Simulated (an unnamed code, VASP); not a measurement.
# Cross-check of Ta2NF2 between VASP and the unnamed code, part 2 of 2

Aim: how closely do two programs agree when they are given the same cell, functional and k mesh? The cell is taken from a series of runs on this material, whose earlier steps may have relaxed, scaled, displaced or heated it; both programs get it as it stands.

VASP 6.6.1 and the unnamed code.

So far. Step 3 (VASP: single point, PBE, pair 1): The run ends at a pressure of -0.17 GPa, with forces up to 2.1 eV/Å.

## Step 5: VASP: single point, PBE, pair 2

Level of this step: PBE; plane waves and PAW (N, Ta_pv, F) (VASP).

With cell and atoms fixed, the geometry can't cause a difference; cores, projectors, grids and the points listed under the comparison can. This pair takes another cell of the material, with 15 atoms against 10 for the pair before.

INCAR reads:

```
SYSTEM = Ta2NF2
PREC = Accurate
ENCUT = 520
EDIFF = 1E-06
NELM = 120
ISMEAR = 1
SIGMA = 0.2
LREAL = .FALSE.
ALGO = Normal
GGA = PE
NBANDS = 76
LASPH = .TRUE.
LORBIT = 11
LWAVE = .FALSE.
LCHARG = .FALSE.
ISIF = 2
LDIPOL = .TRUE.
IDIPOL = 3
DIPOL = 0.5 0.5 0.301
LVHAR = .TRUE.
GGA_COMPAT = .FALSE.
NELMDL = -8
KPAR = 4
```

POSCAR reads:

```
Ta2NF2
1.0
    4.9533587149      2.8598229874      0.0000000000
    0.0000000000      5.7196459749      0.0000000000
    0.0000000000      0.0000000000     33.2000000000
N Ta F
3 6 6
Direct
    0.3333333333      0.3333333333      0.3012048193
    0.6666666667      0.6666666667      0.3012048193
    0.0000000000      0.0000000000      0.3012048193
    0.0000000000      0.3333333333      0.3310625351
    0.3333333333      0.6666666667      0.3310625351
    0.6666666667      0.0000000000      0.3310625351
    0.3333333333      0.0000000000      0.2713471035
    0.6666666667      0.3333333333      0.2713471035
    0.0000000000      0.6666666667      0.2713471035
    0.3333333333      0.0000000000      0.3711747579
    0.6666666667      0.3333333333      0.3711747579
    0.0000000000      0.6666666667      0.3711747579
    0.0000000000      0.3333333333      0.2312348807
    0.3333333333      0.6666666667      0.2312348807
    0.6666666667      0.0000000000      0.2312348807
```

KPOINTS reads:

```
Automatic mesh
0
Gamma
9 9 1
0 0 0
```

The projector-augmented-wave data sets are N, Ta_pv and F (PBE family, release 64).

Command:

```console
$ mpirun -np 4 vasp_std
```

Numbers of over 12 decimals in the logs are rounded to 6 here.

The program printed:

```text
[banner, memory and clock lines left out]
running    4 mpi-ranks, on    1 nodes
[...]
LDA part: xc-table for (Slater+PW92), standard interpolation
 POSCAR, INCAR and KPOINTS ok, starting setup
[...]
entering main loop
       N       E                     dE             d eps       ncg     rms          rms(c)
DAV:   1     0.118666927643E+04    0.11867E+04   -0.59812E+04  2280   0.128E+03
DAV:   2     0.156883727817E+02   -0.11710E+04   -0.11416E+04  2512   0.328E+02
DAV:   3    -0.140319952591E+03   -0.15601E+03   -0.15437E+03  2184   0.119E+02
DAV:   4    -0.145693310619E+03   -0.53734E+01   -0.52979E+01  2248   0.232E+01
[...]
DAV:  25    -0.129526023609E+03   -0.48640E-05   -0.22564E-07  1420   0.933E-04    0.293E-04
DAV:  26    -0.129526025557E+03   -0.19482E-05   -0.75795E-08  1300   0.676E-04    0.111E-04
DAV:  27    -0.129526025865E+03   -0.30845E-06   -0.11514E-08  1192   0.354E-04
   1 F= -.12952603E+03 E0= -.12952050E+03  d E =-.165834E-01
```

Hardware: 4 MPI ranks of Intel Xeon 6975P-C (Granite Rapids), shared host.

Parts of OUTCAR (step 5):

```text
  Total        0.8852202      0.8852202     -0.0702891     -0.0000000      0.0000000      0.0000000
  in kB        1.5078387      1.5078387     -0.1197269     -0.0000000      0.0000000      0.0000000
  external PRESSURE =       0.9653168 kB  Pullay stress =       0.0000000 kB

 POSITION                                       TOTAL-FORCE (eV/Angst)
 -----------------------------------------------------------------------------------
      1.65112      2.85982     10.00000         0.000000      0.000000      0.000000
      3.30224      5.71965     10.00000         0.000000      0.000000      0.000000
      0.00000      0.00000     10.00000        -0.000000     -0.000000      0.000000
      0.00000      1.90655     10.99128        -0.000000     -0.000000      0.010385
      1.65112      4.76637     10.99128        -0.000000     -0.000000      0.010385
      3.30224      1.90655     10.99128        -0.000000      0.000000      0.010385
      1.65112      0.95327      9.00872        -0.000000     -0.000000     -0.010385
      3.30224      3.81310      9.00872         0.000000     -0.000000     -0.010385
      0.00000      3.81310      9.00872         0.000000     -0.000000     -0.010385
      1.65112      0.95327     12.32300         0.000000      0.000000      0.015075
      3.30224      3.81310     12.32300         0.000000     -0.000000      0.015075
      0.00000      3.81310     12.32300         0.000000      0.000000      0.015075
      0.00000      1.90655      7.67700        -0.000000     -0.000000     -0.015075
      1.65112      4.76637      7.67700         0.000000     -0.000000     -0.015075
      3.30224      1.90655      7.67700        -0.000000      0.000000     -0.015075
 -----------------------------------------------------------------------------------
    total drift:                               -0.000000      0.000000      0.000236

  FREE ENERGIE OF THE ION-ELECTRON SYSTEM (eV)
  ---------------------------------------------------
  free  energy   TOTEN  =      -129.5260258652 eV

  energy  without entropy=     -129.5094424512  energy(sigma->0) =     -129.52049806

[... 3 further parts left out ...]
[key lines of the parts left out:]
E-fermi :  -1.6541
```

The run ends at a pressure of 0.10 GPa, with forces up to 0.015 eV/Å.

## Step 6: unnamed code: single point, PBE, pair 2

The same cell, functional, mesh and smearing now go to the unnamed code, which takes its cutoff from its data sets.

The cell is taken from a series of runs on this material, whose earlier steps may have relaxed, scaled, displaced or heated it; both programs get it as it stands.

input.yaml reads:

```yaml
crystal:
  lattice:
    - [4.9533587149, 2.8598229874, 0.0]
    - [0.0, 5.7196459749, 0.0]
    - [0.0, 0.0, 33.2]
  atoms:
    - { symbol: "N", position: [0.3333333333, 0.3333333333, 0.3012048193] }
    - { symbol: "N", position: [0.6666666667, 0.6666666667, 0.3012048193] }
    - { symbol: "N", position: [0.0, 1.0, 0.3012048193] }
    - { symbol: Ta, position: [1.0, 0.3333333333, 0.3310625351] }
    - { symbol: Ta, position: [0.3333333333, 0.6666666667, 0.3310625351] }
    - { symbol: Ta, position: [0.6666666667, 1.0, 0.3310625351] }
    - { symbol: Ta, position: [0.3333333333, 0.0, 0.2713471035] }
    - { symbol: Ta, position: [0.6666666667, 0.3333333333, 0.2713471035] }
    - { symbol: Ta, position: [0.0, 0.6666666667, 0.2713471035] }
    - { symbol: F, position: [0.3333333333, 0.0, 0.3711747579] }
    - { symbol: F, position: [0.6666666667, 0.3333333333, 0.3711747579] }
    - { symbol: F, position: [0.0, 0.6666666667, 0.3711747579] }
    - { symbol: F, position: [1.0, 0.3333333333, 0.2312348807] }
    - { symbol: F, position: [0.3333333333, 0.6666666667, 0.2312348807] }
    - { symbol: F, position: [0.6666666667, 1.0, 0.2312348807] }
  periodic: [true, true, false]
kpoints:
  mp_grid: { grid: [9, 9, 1] }
hamiltonian:
  xc: pbe
  pseudopotentials: { kind: paw, paw: { folder: soft_1 } }
scf:
  occupations: { method: methfessel_paxton, width: 0.2 }
output:
  forces: true
  stress: true
  eigenvalues: true
```

Command:

```console
$ dft run input.yaml --threads 8 --pin off --max-ram 16384MiB --backend cpu --events-out ev --progress --plain --runs-dir out
```

The program printed:

```text
[...]
Crystal: 15 atoms, lattice volume = 940.604 Å³
Basis set: ecut = 420 eV, 18519 PW (Γ), exchange–correlation on 80×80×450 points (8 copies of the dense FFT grid, shifted against one another)
Bands: 83, of which v1, the nominal top of the filled ones, is band 68 counted from 1 (67 counted from 0)
Symmetry: 36 space group operations
[...]
k-points: 12 of 81
[...]
k-point 1: bands = [... 64 lower, -5.4357, -4.8747, -4.7322, -4.4375, -4.2128, -3.5502, -2.5852, -2.3301, ... 11 higher]
  k-point 2: bands = [... 64 lower, -5.5764, -4.4687, -4.1863, -3.9723, -3.6894, -3.1266, -2.7728, -2.6294, ... 11 higher]
  k-point 11: bands = [... 64 lower, -4.3121, -4.3121, -4.0502, -4.0502, -4.0502, -2.5831, -2.5831, -2.5831, ... 11 higher]
  ° read free of the cell's end (the report's vacuum.weakly_bound_levels)
[key lines of the parts left out:]
SCF converged after 9 iterations
Free energy (F): -65607.691537 eV
Fermi energy:    -3.636653 eV
P = ½ c Tr σ = 0.1259 N/m
```

Elapsed: 9.9 s, on 8 threads of Arm Neoverse V2, shared host; peak memory 3.4 GiB.

## Step 7: Differences

What differs besides the data sets and the points named for the pairs above, as far as they apply: the data sets hold 135 valence electrons in the unnamed code (on its PAW soft_1 files) and 123 in VASP. Total energies have different zeros and are not compared.

The largest component of a force difference here is 36 meV/Å. Where the cell holds vacuum, a pressure given here is an average over it and none of the material.

## Step 8: Other set-ups

Further runs change the set-up of one program: the unnamed code's method, potentials or start, or VASP's data sets, cutoff or form of LDA. The table gives that difference for each run.

| run | r.m.s. force difference (meV/Å) |
| --- | --- |
| as above | 16 |
| VASP with the data sets N, Ta_sv_GW and F | 8.7 |

## Step 9: VASP: single point, PBE, pair 3

A single point takes one fixed geometry, so differences don't come from the geometry; what else differs is listed under the comparison.

INCAR is that of step 5.

POSCAR reads:

```
Ta2NF2
1.0
    4.9533587149      2.8598229874      0.0000000000
    0.0000000000      5.7196459749      0.0000000000
    0.0000000000      0.0000000000     33.2000000000
N Ta F
3 6 6
Direct
    0.3333333333      0.3333333333      0.3012048579
    0.6666666666      0.6666666666      0.2987952437
    1.0000000000      1.0000000000      0.3036144720
    0.9977526288      0.3378282387      0.3310625737
    0.3378282387      0.6644191324      0.3310625737
    0.6644191324      0.9977526288      0.3310625737
    0.3288384279      0.0022475342      0.2713471421
    0.6689140378      0.3288384279      0.2713471421
    0.0022475342      0.6689140378      0.2713471421
    0.3286875710      0.0023229654      0.3711747965
    0.6689894635      0.3286875710      0.3711747965
    0.0023229654      0.6689894635      0.3711747965
    0.9976772031      0.3379790955      0.2312349193
    0.3379790955      0.6643437012      0.2312349193
    0.6643437012      0.9976772031      0.2312349193
```

KPOINTS is that of step 5.

Command:

```console
$ mpirun -np 4 vasp_std
```

The program printed:

```text
[... set-up lines as in an earlier step ...]
 entering main loop
       N       E                     dE             d eps       ncg     rms          rms(c)
DAV:   1     0.117889900392E+04    0.11789E+04   -0.60011E+04  2848   0.129E+03
DAV:   2     0.123037032965E+02   -0.11666E+04   -0.11388E+04  3128   0.328E+02
DAV:   3    -0.140455971003E+03   -0.15276E+03   -0.15102E+03  2736   0.118E+02
DAV:   4    -0.145702050499E+03   -0.52461E+01   -0.51827E+01  2792   0.231E+01
[...]
DAV:  25    -0.129536585979E+03   -0.42976E-05   -0.10255E-07  1680   0.764E-04    0.599E-04
DAV:  26    -0.129536590288E+03   -0.43095E-05   -0.22775E-07  1796   0.887E-04    0.988E-05
DAV:  27    -0.129536590938E+03   -0.64948E-06   -0.15222E-08  1584   0.470E-04
   1 F= -.12953659E+03 E0= -.12953189E+03  d E =-.141053E-01
```

Hardware: 4 MPI ranks of Intel Xeon 6975P-C (Granite Rapids), shared host.

OUTCAR, selected parts (step 9):

```text
  Total        0.5393650      0.5393650      0.2886544      0.0000000      0.0000000      0.0000000
  in kB        0.9187267      0.9187267      0.4916791      0.0000000      0.0000000      0.0000000
  external PRESSURE =       0.7763775 kB  Pullay stress =       0.0000000 kB

 POSITION                                       TOTAL-FORCE (eV/Angst)
 -----------------------------------------------------------------------------------
      1.65112      2.85982     10.00000         0.000000     -0.000000      0.000000
      3.30224      5.71965      9.92000         0.000000     -0.000000     -0.013462
      0.00000      0.00000     10.08000        -0.000000     -0.000000      0.013462
      4.94223      4.78565     10.99128        -0.107214      0.081416      0.076328
      1.67338      4.76637     10.99128         0.124115      0.052143      0.076328
      3.29111      7.60691     10.99128        -0.016901     -0.133558      0.076328
      1.62885      0.95327      9.00873        -0.124115     -0.052143     -0.076328
      3.31337      3.79382      9.00873         0.107214     -0.081416     -0.076328
      0.01113      3.83238      9.00873         0.016901      0.133558     -0.076328
      1.62811      0.95327     12.32300        -0.010353      0.014383      0.012416
      3.31374      3.79317     12.32300        -0.007279     -0.016157      0.012416
      0.01151      3.83303     12.32300         0.017632      0.001775      0.012416
      4.94185      4.78630      7.67700         0.007279      0.016157     -0.012416
      1.67413      4.76637      7.67700         0.010353     -0.014383     -0.012416
      3.29073      7.60627      7.67700        -0.017632     -0.001775     -0.012416
 -----------------------------------------------------------------------------------
    total drift:                                0.000003      0.000006     -0.000085

  FREE ENERGIE OF THE ION-ELECTRON SYSTEM (eV)
  ---------------------------------------------------
  free  energy   TOTEN  =      -129.5365909379 eV

  energy  without entropy=     -129.5224856678  energy(sigma->0) =     -129.53188918

[... 1 part as in an earlier step ...]

[... 2 further parts left out ...]
[key lines of the parts left out:]
E-fermi :  -1.6739
```

The run ends at a pressure of 0.08 GPa, with forces up to 0.15 eV/Å.

## Step 10: unnamed code: single point, PBE, pair 3

The same cell, functional, mesh and smearing now go to the unnamed code, which takes its cutoff from its data sets.

The cell is taken from a series of runs on this material, whose earlier steps may have relaxed, scaled, displaced or heated it; both programs get it as it stands.

input.yaml reads:

```yaml
crystal:
  lattice:
    - [4.9533587149, 2.8598229874, 0.0]
    - [0.0, 5.7196459749, 0.0]
    - [0.0, 0.0, 33.2]
  atoms:
    - { symbol: "N", position: [0.3333333333, 0.3333333333, 0.3012048579] }
    - { symbol: "N", position: [0.6666669104, 0.6666664229, 0.2987952296] }
    - { symbol: "N", position: [-2.438e-07, 1.0000002438, 0.3036144579] }
    - { symbol: Ta, position: [0.9977528476, 0.3378281431, 0.3310625348] }
    - { symbol: Ta, position: [0.3378281431, 0.6644193776, 0.3310625353] }
    - { symbol: Ta, position: [0.6644189278, 0.9977526423, 0.3310625351] }
    - { symbol: Ta, position: [0.3288385236, 0.002247397, 0.2713471033] }
    - { symbol: Ta, position: [0.6689139557, 0.3288385236, 0.2713471038] }
    - { symbol: Ta, position: [0.0022476023, 0.668914161, 0.2713471035] }
    - { symbol: F, position: [0.3286874838, 0.0023231958, 0.371174807] }
    - { symbol: F, position: [0.6689897508, 0.3286874838, 0.3711747089] }
    - { symbol: F, position: [0.0023228496, 0.6689894047, 0.3711747579] }
    - { symbol: F, position: [0.997677057, 0.3379791829, 0.2312349297] }
    - { symbol: F, position: [0.3379791829, 0.6643435825, 0.2312348316] }
    - { symbol: F, position: [0.6643436758, 0.9976774032, 0.2312348807] }
  periodic: [true, true, false]
kpoints:
  mp_grid: { grid: [9, 9, 1] }
hamiltonian:
  xc: pbe
  pseudopotentials: { kind: paw, paw: { folder: soft_1 } }
scf:
  occupations: { method: methfessel_paxton, width: 0.2 }
output:
  forces: true
  stress: true
  eigenvalues: true
```

Command:

```console
$ dft run input.yaml --threads 8 --pin off --max-ram 16384MiB --backend cpu --events-out ev --progress --plain --runs-dir out
```

The program printed:

```text
[...]
k-point 1: bands = [... 64 lower, -5.4508, -4.8921, -4.7482, -4.4548, -4.2158, -3.5612, -2.6554, -2.3370, ... 11 higher]
  k-point 2: bands = [... 64 lower, -5.5896, -4.4864, -4.2049, -3.9764, -3.7078, -3.1357, -2.8310, -2.6352, ... 11 higher]
  k-point 14: bands = [... 64 lower, -4.3317, -4.3317, -4.0689, -4.0689, -4.0196, -2.5947, -2.5947, -2.5898, ... 11 higher]
  ° read free of the cell's end (the report's vacuum.weakly_bound_levels)
[key lines of the parts left out:]
SCF converged after 9 iterations
Free energy (F): -65607.702025 eV
Fermi energy:    -3.656179 eV
P = ½ c Tr σ = -0.0717 N/m
```

Wall time 13 s (8 threads of Arm Neoverse V2, shared host); peak memory 3.6 GiB.

## Step 11: Differences

What differs besides the data sets and the points named for the pairs above, as far as they apply: the data sets hold 135 valence electrons in the unnamed code (on its PAW soft_1 files) and 123 in VASP. Total energies have different zeros and are not compared.

Forces on 7 of the 15 atoms, those with the largest forces and the largest differences (eV/Å; atoms numbered as in POSCAR):

| atom | unnamed code x, y, z | VASP x, y, z |
| --- | --- | --- |
| Ta4 | -0.105, 0.078, 0.041 | -0.107, 0.081, 0.076 |
| Ta5 | 0.120, 0.052, 0.041 | 0.124, 0.052, 0.076 |
| Ta6 | -0.015, -0.130, 0.041 | -0.017, -0.134, 0.076 |
| Ta7 | -0.120, -0.052, -0.041 | -0.124, -0.052, -0.076 |
| Ta8 | 0.105, -0.078, -0.041 | 0.107, -0.081, -0.076 |
| Ta9 | 0.015, 0.130, -0.041 | 0.017, 0.134, -0.076 |
| F12 | 0.018, 0.002, -0.015 | 0.018, 0.002, 0.012 |

The forces differ by 16 meV/Å r.m.s., which is 28.6 % of the r.m.s. force of 0.057 eV/Å (both taken over all components). Where the cell holds vacuum, a pressure given here is an average over it and none of the material.

## Step 12: Summary of results

```json
{
  "r.m.s. force difference (single point, PBE, pair 1)": "2.1 % of the r.m.s. force",
  "r.m.s. force difference (single point, PBE, pair 2)": "16 meV/Å",
  "r.m.s. force difference (single point, PBE, pair 3)": "16 meV/Å"
}
```

What this shows: The r.m.s. force difference is 16 meV/Å (single point, PBE, pair 2), beyond the 12 meV/Å picked in this series as the mark of a large difference. The data sets hold unlike numbers of valence electrons (90 in the unnamed code and 82 in VASP and 135 in the unnamed code and 123 in VASP), so part of the differences may come from the potentials. Single point, PBE, pair 2, VASP with the data sets N, Ta_sv_GW and F: r.m.s. force difference goes from 16 to 8.7 meV/Å. What causes the difference of the single point, PBE, pair 3 pair stays open here. 2 further pairs of this series are not shown here. Such differences can come from data sets, numerical settings and the points named under the comparisons, not from the functional's error against experiment.

[Lines on the potential files, build, host, timing and source positions are cut from VASP's logs without a mark.]

[Logs are printed without paths, hosts, clocks, repeated set-up lines and the standing remarks that a program may print on its own settings, such as how far it seeks lower states.]

[Hosts, paths, dates, database ids (printed as entryN), source tags and the programs' standing remarks are cut or masked in the printed files.]

[VASP runs that did not converge can be left out without a line of their own.]
